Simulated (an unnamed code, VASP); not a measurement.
## SnO2 (rutile SnO2, size series) in two plane-wave programs

Aim: how closely do two programs agree when they are given the same cell, functional and k mesh? The cell is taken from a series of runs on this material, whose earlier steps may have relaxed, scaled, displaced or heated it; both programs get it as it stands.

Method: plane waves, with VASP 6.6.1 beside it; revPBE, in the unnamed code.

**1. The structure**

The cell holds 96 atoms: 32 Sn and 64 O. Cell: a = 9.474 Å, b = 9.474 Å, c = 12.744 Å, α = 90.0°, β = 90.0°, γ = 90.0°. It derives from SnO2 (rutile), repeated 2×2×4. As first built, before any earlier steps moved the atoms or strained the cell (in the runner's words): rutile SnO2 (cell 4.737, 4.737, 3.186, 90, 90, 90), 2 x 2 x 4 conventional cells; ideal positions.

**2. VASP: single point, revPBE**

A single point takes one fixed geometry, so differences don't come from the geometry; what else differs is listed under the comparison.

Lines of VASP's logs that name or quote its potential files are left out.

INCAR

```
SYSTEM = SnO2
PREC = Accurate
ENCUT = 600
EDIFF = 1E-06
NELM = 120
ISMEAR = -1
SIGMA = 0.05
LREAL = Auto
ALGO = Normal
GGA = RE
NBANDS = 488
LORBIT = 11
LWAVE = .FALSE.
LCHARG = .FALSE.
ISIF = 2
LASPH = .TRUE.
GGA_COMPAT = .FALSE.
EFERMI = MIDGAP
KPAR = 4
```

POSCAR

```
SnO2
1.0
    9.4740000000      0.0000000000      0.0000000000
    0.0000000000      9.4740000000      0.0000000000
    0.0000000000      0.0000000000     12.7440000000
Sn O
32 64
Direct
    0.0000000000      0.0000000000      0.0000000000
    0.2500000000      0.2500000000      0.1250000000
    0.0000000000      0.0000000000      0.2500000000
    0.2500000000      0.2500000000      0.3750000000
    0.0000000000      0.0000000000      0.5000000000
    0.2500000000      0.2500000000      0.6250000000
    0.0000000000      0.0000000000      0.7500000000
    0.2500000000      0.2500000000      0.8750000000
    0.0000000000      0.5000000000      0.0000000000
    0.2500000000      0.7500000000      0.1250000000
    0.0000000000      0.5000000000      0.2500000000
    0.2500000000      0.7500000000      0.3750000000
    0.0000000000      0.5000000000      0.5000000000
    0.2500000000      0.7500000000      0.6250000000
    0.0000000000      0.5000000000      0.7500000000
    0.2500000000      0.7500000000      0.8750000000
    0.5000000000      0.0000000000      0.0000000000
    0.7500000000      0.2500000000      0.1250000000
    0.5000000000      0.0000000000      0.2500000000
    0.7500000000      0.2500000000      0.3750000000
    0.5000000000      0.0000000000      0.5000000000
    0.7500000000      0.2500000000      0.6250000000
    0.5000000000      0.0000000000      0.7500000000
    0.7500000000      0.2500000000      0.8750000000
    0.5000000000      0.5000000000      0.0000000000
    0.7500000000      0.7500000000      0.1250000000
    0.5000000000      0.5000000000      0.2500000000
    0.7500000000      0.7500000000      0.3750000000
    0.5000000000      0.5000000000      0.5000000000
    0.7500000000      0.7500000000      0.6250000000
[... 60 atom lines left out ...]
    0.5965000000      0.9035000000      0.6250000000
    0.9035000000      0.5965000000      0.6250000000
    0.6535000000      0.6535000000      0.7500000000
    0.8465000000      0.8465000000      0.7500000000
    0.5965000000      0.9035000000      0.8750000000
    0.9035000000      0.5965000000      0.8750000000
```

KPOINTS

```
Automatic mesh
0
Gamma
3 3 2
0 0 0
```

The projector-augmented-wave data sets are Sn_d and O (PBE family, release 64).

Command:

```bash
mpirun -np 8 vasp_std
```

Numbers of over 12 decimals in the logs are rounded to 6 here.

What it wrote:

```text
[banner, memory and clock lines left out]
running    8 mpi-ranks, on    1 nodes
[...]
|                                                                             |
|           W    W    AA    RRRRR   N    N  II  N    N   GGGG   !!!           |
|           W    W   A  A   R    R  NN   N  II  NN   N  G    G  !!!           |
|           W    W  A    A  R    R  N N  N  II  N N  N  G       !!!           |
|           W WW W  AAAAAA  RRRRR   N  N N  II  N  N N  G  GGG   !            |
|           WW  WW  A    A  R   R   N   NN  II  N   NN  G    G                |
|           W    W  A    A  R    R  N    N  II  N    N   GGGG   !!!           |
|                                                                             |
|     For optimal performance we recommend to set                             |
|       NCORE = 2 up to number-of-cores-per-socket                            |
|     NCORE specifies how many cores store one orbital (NPAR=cpu/NCORE).      |
|     This setting can greatly improve the performance of VASP for DFT.       |
[...]
|                                                                             |
|     You enforced a specific xc type in the INCAR file but a different       |
|     [... a line on the potential file left out ...]
|     I HOPE YOU KNOW WHAT YOU ARE DOING!                                     |
|                                                                             |

 LDA part: xc-table for (Slater+PW92), standard interpolation
 POSCAR, INCAR and KPOINTS ok, starting setup
[...]
entering main loop
       N       E                     dE             d eps       ncg     rms          rms(c)
DAV:   1     0.206664429294E+05    0.20666E+05   -0.32985E+05  5856   0.299E+03
DAV:   2     0.458978264348E+04   -0.16077E+05   -0.15420E+05  5856   0.947E+02
DAV:   3     0.216354872866E+02   -0.45681E+04   -0.43170E+04  6024   0.377E+02
DAV:   4    -0.623514557669E+03   -0.64515E+03   -0.62976E+03  6768   0.146E+02
[...]
DAV:  13    -0.560601260929E+03    0.46570E-04   -0.56998E-04  8208   0.116E-01    0.163E-02
DAV:  14    -0.560601261145E+03   -0.21579E-06   -0.93197E-05  6840   0.204E-02    0.115E-02
DAV:  15    -0.560601260325E+03    0.82004E-06   -0.32969E-06  4752   0.908E-03
   1 F= -.56060126E+03 E0= -.56060126E+03  d E =-.310102E-06
```

OUTCAR, selected parts (step 2):

```text
  FREE ENERGIE OF THE ION-ELECTRON SYSTEM (eV)
  ---------------------------------------------------
  free  energy   TOTEN  =      -560.6012603248 eV

  energy  without entropy=     -560.6012600147  energy(sigma->0) =     -560.60126017
```

The run ends at a pressure of 14.71 GPa, with forces up to 0.30 eV/Å.

**3. The unnamed code: single point, revPBE**

The unnamed code runs on its default PAW (the set named soft_2) files.

The same cell, functional, mesh and smearing now go to the unnamed code, which takes its cutoff from its data sets.

input.yaml

```yaml
crystal:
  lattice:
    - [9.474, 0.0, 0.0]
    - [0.0, 9.474, 0.0]
    - [0.0, 0.0, 12.744]
  atoms:
    - { symbol: Sn, position: [0.0, 0.0, 0.0] }
    - { symbol: Sn, position: [0.25, 0.25, 0.125] }
    - { symbol: O, position: [0.1535, 0.1535, 0.0] }
    - { symbol: O, position: [0.3465, 0.3465, 0.0] }
    - { symbol: O, position: [0.0965, 0.4035, 0.125] }
    - { symbol: O, position: [0.4035, 0.0965, 0.125] }
    - { symbol: Sn, position: [0.0, 0.0, 0.25] }
    - { symbol: Sn, position: [0.25, 0.25, 0.375] }
    - { symbol: O, position: [0.1535, 0.1535, 0.25] }
    - { symbol: O, position: [0.3465, 0.3465, 0.25] }
    - { symbol: O, position: [0.0965, 0.4035, 0.375] }
    - { symbol: O, position: [0.4035, 0.0965, 0.375] }
    - { symbol: Sn, position: [0.0, 0.0, 0.5] }
    - { symbol: Sn, position: [0.25, 0.25, 0.625] }
    - { symbol: O, position: [0.1535, 0.1535, 0.5] }
    - { symbol: O, position: [0.3465, 0.3465, 0.5] }
    - { symbol: O, position: [0.0965, 0.4035, 0.625] }
    - { symbol: O, position: [0.4035, 0.0965, 0.625] }
    - { symbol: Sn, position: [0.0, 0.0, 0.75] }
    - { symbol: Sn, position: [0.25, 0.25, 0.875] }
    - { symbol: O, position: [0.1535, 0.1535, 0.75] }
    - { symbol: O, position: [0.3465, 0.3465, 0.75] }
    - { symbol: O, position: [0.0965, 0.4035, 0.875] }
    - { symbol: O, position: [0.4035, 0.0965, 0.875] }
    - { symbol: Sn, position: [0.0, 0.5, 0.0] }
    - { symbol: Sn, position: [0.25, 0.75, 0.125] }
    - { symbol: O, position: [0.1535, 0.6535, 0.0] }
    - { symbol: O, position: [0.3465, 0.8465, 0.0] }
    - { symbol: O, position: [0.0965, 0.9035, 0.125] }
    - { symbol: O, position: [0.4035, 0.5965, 0.125] }
[... 60 atom lines left out ...]
    - { symbol: Sn, position: [0.5, 0.5, 0.75] }
    - { symbol: Sn, position: [0.75, 0.75, 0.875] }
    - { symbol: O, position: [0.6535, 0.6535, 0.75] }
    - { symbol: O, position: [0.8465, 0.8465, 0.75] }
    - { symbol: O, position: [0.5965, 0.9035, 0.875] }
    - { symbol: O, position: [0.9035, 0.5965, 0.875] }
kpoints:
  mp_grid: { grid: [3, 3, 2] }
hamiltonian:
  xc: revpbe
scf:
  occupations: { method: fermi_dirac, width: 0.05 }
output:
  forces: true
  stress: true
  populations: true
  dos:
    method: { smearing: { sigma: 0.08 } }
    de: 0.1
    projected: { site_lists: { O: [O], Sn: [Sn] } }
  eigenvalues: true
```

Command:

```bash
dft run input.yaml --threads 32 --pin off --max-ram 143360MiB --backend cuda --events-out ev --progress --plain --runs-dir out
```

What it wrote:

```text
Engine: dft, aarch64-unknown-linux-gnu
Pseudopotentials: kind: paw
Pseudopotential: Sn, paw, valence charge 14, recommended cutoff 420 eV (normal), Sn.paw
Pseudopotential: O, paw, valence charge 6, recommended cutoff 420 eV (normal), O.paw
Functional definition: revPBE
  parameter kappa = 1.245
  parameter beta = 0.066725
  exchange = pbe_x(kappa = kappa, mu = beta*pi^2/3)
  correlation = pbe_c(beta = beta)
device memory: the entry about to start is reckoned to put 28.5 GiB on a device that reports 182.5 GiB free
GPU FFT provider: cuFFT
GPU libraries: cuBLAS 13.8.1, cuFFT 12.4.0, cuSOLVER 12.3.2
GPU matrix products: emulated (plane waves: as basis.precision tells), large ones in fixed point in workspaces of 1.00 GiB
Crystal: 96 atoms, lattice volume = 1143.859 Å³
Basis set: ecut = 420 eV, 22419 PW (Γ), exchange–correlation on 128×128×180 points (8 copies of the dense FFT grid, shifted against one another)
Bands: 512, of which v1, the nominal top of the filled ones, is band 416 counted from 1 (415 counted from 0)
Symmetry: 256 space group operations
Space group: P42/mnm (ITA 136), of the structure as read, at distance tolerance 1.0e-4 Å
k-points: 6 of 18
Non-local potential: Sn, projectors of the file, l = 0: 2, l = 1: 2, l = 2: 2, l = 3: 2
Non-local potential: O, projectors of the file, l = 0: 2, l = 1: 2, l = 2: 1
PAW form: soft (Blöchl's): semilocal exchange-correlation on the pseudo side does not see the compensation charge
PAW frozen core: Sn, regenerated for the run's functional, and the local potential with it (the file was generated under x = pbe(κ = 0.804, μ = 0.219515), c = pbe(β = 0.066725))
PAW frozen core: O, regenerated for the run's functional, and the local potential with it (the file was generated under x = pbe(κ = 0.804, μ = 0.219515), c = pbe(β = 0.066725))
PAW one-centre angular grid: Sn, 590 points (default); XC on 64 Gauss nodes
PAW one-centre angular grid: O, 110 points (default); XC on 64 Gauss nodes
Initial density: superposition of atomic densities (neutral atoms: chi_scale 0, normalization atom), corrected by the library's trained network
Initial wavefunctions: pseudopotential atomic-orbital guess
GPU buffer pool allocated for 368640 grid points (all kernels)
GPU transforms: local potential and band sums: pruned to the plane-wave sphere, on 64×64×90
Functional: x = revpbe(κ = 1.245, μ = 0.219515), c = pbe(β = 0.066725)
SCF iter   1: F=—  HF=-229358.358518 eV  |F-HF|=—  |Δ(HF+E_count)|=         —  Δρ=3.14e-3  dr2=7.55e-2  ethr=1.77e-3  ⟨swp⟩=5.0  Hψ=11869  notcnv=0  defer=249
preconditioner: auto → Resta (q_TF=auto, 2.587 Å⁻¹)  ε∞=3.5  [insulator: Δε(μ)=1.370 eV  Ē_g=19.876 eV  σ=0.050 eV  W_gap=1.00  n_scr=350 (ndim 8)  ℏωp=31.7 eV  f_vac=0.027  D(μ)=0.00/eV (n_scr^D=0)  ε∞_Penn≈3.5]
SCF iter   2: F=—  HF=-229358.361188 eV  |F-HF|=—  |Δ(HF+E_count)|=   2.67e-3  Δρ=1.45e-3  dr2=1.26e-2  ethr=9.08e-6  ⟨swp⟩=2.2  Hψ=5805  notcnv=0  defer=491
SCF iter   3: F=—  HF=-229358.369892 eV  |F-HF|=—  |Δ(HF+E_count)|=   8.70e-3  Δρ=3.84e-4  dr2=1.24e-3  ethr=1.51e-6  ⟨swp⟩=2.0  Hψ=5034  notcnv=0  defer=491
SCF iter   4: F=—  HF=-229358.366761 eV  |F-HF|=—  |Δ(HF+E_count)|=   3.13e-3  Δρ=8.67e-5  dr2=7.93e-5  ethr=1.50e-7  ⟨swp⟩=2.0  Hψ=3962  notcnv=0  defer=491
SCF iter   5: F=—  HF=-229358.370215 eV  |F-HF|=—  |Δ(HF+E_count)|=   3.45e-3  Δρ=3.75e-5  dr2=1.63e-5  ethr=9.53e-9  ⟨swp⟩=2.0  Hψ=4074  notcnv=0  defer=491
SCF iter   6: F=—  HF=-229358.370232 eV  |F-HF|=—  |Δ(HF+E_count)|=   1.70e-5  Δρ=5.95e-6  dr2=3.37e-7  ethr=1.96e-9  ⟨swp⟩=3.0  Hψ=5034  notcnv=0  defer=491
SCF iter   7: F=-229358.370232 eV  HF=-229358.370232 eV  |F-HF|=8.53e-9  |Δ(HF+E_count)|=   4.56e-7  Δρ=1.35e-6  dr2=1.81e-8  ethr=1.20e-11  ⟨swp⟩=14.3  Hψ=15850  notcnv=0
SCF 1 converged in 7 iterations: F = -229358.370232 eV  dr2 = 1.81e-8
  greatest PAW one-centre occupation: 0.996 electrons in one spin orbital (limit 2), on the Sn atom at site 91 (counted from 0), in its partial waves of l = 2
SCF converged after 7 iterations
Free energy (F): -229358.370232 eV
Harris-Foulkes:  -229358.370232 eV  (|F-HF|=8.53e-9)
Internal energy: -229358.370232 eV  (E = F + TS)
E sigma→0 (E₀):  -229358.370232 eV
Entropy (-TS):   -0.000000 eV (-0.000 meV/atom)
Fermi energy:    10.328287 eV
--- Per-component energies (eV) ---
  E_band       = -1748.767357
  E_kinetic    = 17383.460944
  E_local      = -45738.070970  (includes V_loc(G=0)·N_el)
  E_nonlocal   = 2102.737911
  E_hartree    = 23887.817827
  E_xc         = -16912.320049
  E_vxc        = -9020.069191  (∫ρ·V_xc dr)
  E_paw        = -143140.343779  (= ΣΔE_a)
  E_vpaw       = -14252.630711  (= ΣTr[D̂ρ^β])
  E_aug_tail   = 0.159121  (compensation charges beyond the density's cutoff)
  E_ewald      = -66941.429494
  E_core_change = -0.381742  (= ΣΔE_core)
  E_smearing   = -0.000000  (= −TS)
  E_closure    = 0.000000  (closes the sum)
  Σ components = -229358.370232   (vs F -229358.370232, Δ=0.00e0)
--- Forces (eV/Å), atoms counted from 1 ---
[... 96 lines of forces left out ...]
  max |Σ_I F_I| component: 7.77e-16 eV/Å
--- Stress (GPa, compression-positive) ---
       13.283833      -0.000000       0.000000
        0.000000      13.283833       0.000000
       -0.000000       0.000000      16.370321
  P = ⅓ Tr σ = 14.3127 GPa (143.127 kbar)
--- Band table (eV; the first three rows and the last of 6) ---
--- Löwdin populations: 96 sites ---
  site symbol       q [e]
[... 96 lines, one an atom, left out ...]
  spilling = 0.005092 (of n_electrons = 832.000000)
```

The job ended after 2.8 s (1 × NVIDIA GB200 with 32 threads of Arm Neoverse V2, shared host; peak memory 2.5 GiB).

The column dr2 measures how far the density is from self-consistency, as an energy; F and HF (Harris–Foulkes) agree once it is small.

**4. Side by side**

Known differences besides the potentials themselves: the cutoff is 420 eV in the unnamed code and 600 eV in VASP (PREC = Accurate, projectors in real space); the unnamed code makes its cores anew for this functional, VASP keeps those of its PBE data sets. Total energies have different zeros and are not compared.

The two programs side by side:

```csv
quantity,unnamed code,VASP,difference
pressure (GPa),14.31,14.71,-0.40
gap on the k mesh (eV),1.352,1.343,+0.010
```

Forces on 7 of the 96 atoms, those with the largest forces and the largest differences (eV/Å; atoms numbered as in POSCAR):

| atom | unnamed code x, y, z | VASP x, y, z |
| --- | --- | --- |
| O58 | 0.201, 0.201, 0.000 | 0.215, 0.215, 0.000 |
| O59 | 0.201, -0.201, 0.000 | 0.215, -0.215, 0.000 |
| O60 | -0.201, 0.201, 0.000 | -0.215, 0.215, 0.000 |
| O61 | -0.201, -0.201, 0.000 | -0.215, -0.215, 0.000 |
| O62 | 0.201, 0.201, 0.000 | 0.215, 0.215, 0.000 |
| O63 | 0.201, -0.201, 0.000 | 0.215, -0.215, 0.000 |
| O64 | -0.201, 0.201, 0.000 | -0.215, 0.215, 0.000 |

The forces differ by 9.5 meV/Å r.m.s., which is 6.7 % of the r.m.s. force of 0.143 eV/Å (both taken over all components). A gap on the mesh is an upper bound, since the band edges may lie between its points.

**5. Summary of results**

- r.m.s. force difference (single point, revPBE): 9.5 meV/Å

In words: The r.m.s. force difference is 9.5 meV/Å (single point, revPBE), within the 12 meV/Å picked in this series as the mark of a large difference. How closely two codes agree says nothing of how well the functional describes the real material.

[Lines on the potential files, build, host, timing and source positions are cut from VASP's logs without a mark.]

[Logs are printed without paths, hosts, clocks, repeated set-up lines and the standing remarks that a program may print on its own settings, such as how far it seeks lower states.]

[Hosts, paths, dates, database ids (printed as entryN), source tags and the programs' standing remarks are cut or masked in the printed files.]

[VASP runs that did not converge can be left out without a line of their own.]
